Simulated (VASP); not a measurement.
Write the native input for VASP 6.6.1 that does the following.

| Item | Value |
| --- | --- |
| Task | single point |
| Functional | PBE |
| Potentials or basis | VASP PAW PBE potentials, release 64 (Na_pv, O, Tl_d) |
| Cutoff | 520 eV |
| k mesh | 2 × 4 × 1 |
| Occupations | methfessel-paxton, width 0.15 eV |
| Spin | no spin polarisation |
| Dipole correction | no |
| Further INCAR settings | LREAL = Auto; ALGO = Fast; EDIFF = 1e-06; NBANDS = 72 |

The structure of Na2TlO2 lies in POSCAR:

```
Na2TlO2
1.0
    7.0753550000      0.0000000000      0.0000000000
    0.8335260000      3.3159120000      0.0000000000
    0.0000000000      0.0000000000     21.9735620000
Na O Tl
6 6 3
Direct
    0.4370353620      0.1911646027      0.1343297914
    0.5930006377      0.1999721344      0.2711108012
    0.7347917624      0.1296569390      0.4231308970
    0.6873544282      0.6627440656      0.0422752579
    0.7911511140      0.6312136752      0.1713206534
    0.9381961807      0.5953083194      0.3370749358
    0.7087909912      0.1504213622      0.0951117074
    0.8834192220      0.2648176429      0.2499764945
    0.0165163956      0.9987110635      0.4127027289
    0.3620784208      0.8938840958      0.0408756669
    0.4887354107      0.7464199894      0.2085142591
    0.6145816564      0.6529473641      0.3639158276
    0.0879629547      0.8799184056      0.0794762360
    0.1842082521      0.9043475822      0.2230872264
    0.3154284752      0.8398880911      0.3764037437
```

The cell was built by a generator and needn't be a form met in nature.

The input as run:

INCAR

```
PREC = Accurate
ENCUT = 520
EDIFF = 1E-6
ISMEAR = 1
SIGMA = 0.15
LREAL = Auto
LASPH = True
NELM = 100
ALGO = Fast
ISIF = 2
LWAVE = False
LCHARG = False
GGA = PE
NBANDS = 72
```

KPOINTS

```
Automatic mesh
0
Gamma
  2 4 1
```

Potentials or basis: VASP PAW PBE potentials, release 64 (Na_pv, O, Tl_d).

The run is started by

```sh
$ cat potpaw_PBE.64/Na_pv/POTCAR potpaw_PBE.64/O/POTCAR potpaw_PBE.64/Tl_d/POTCAR > POTCAR
$ mpirun -np 1 vasp_std > vasp.out
```

Results of the run:

```yaml
Largest_force: 2.950 eV/Å
Band_gap_on_the_k_mesh: none (metal or under the smearing width)
```

Caveat: the k mesh is coarse (spacing up to 0.47 Å⁻¹), so the values aren't converged; an odd number of electrons without spin polarisation forces a metal; a magnetic or distorted state may lie lower.

It took 11 min on 1 thread of Intel(R) Xeon(R) Platinum 8488C (Sapphire Rapids), on a shared host, peak memory 0.61 GiB.
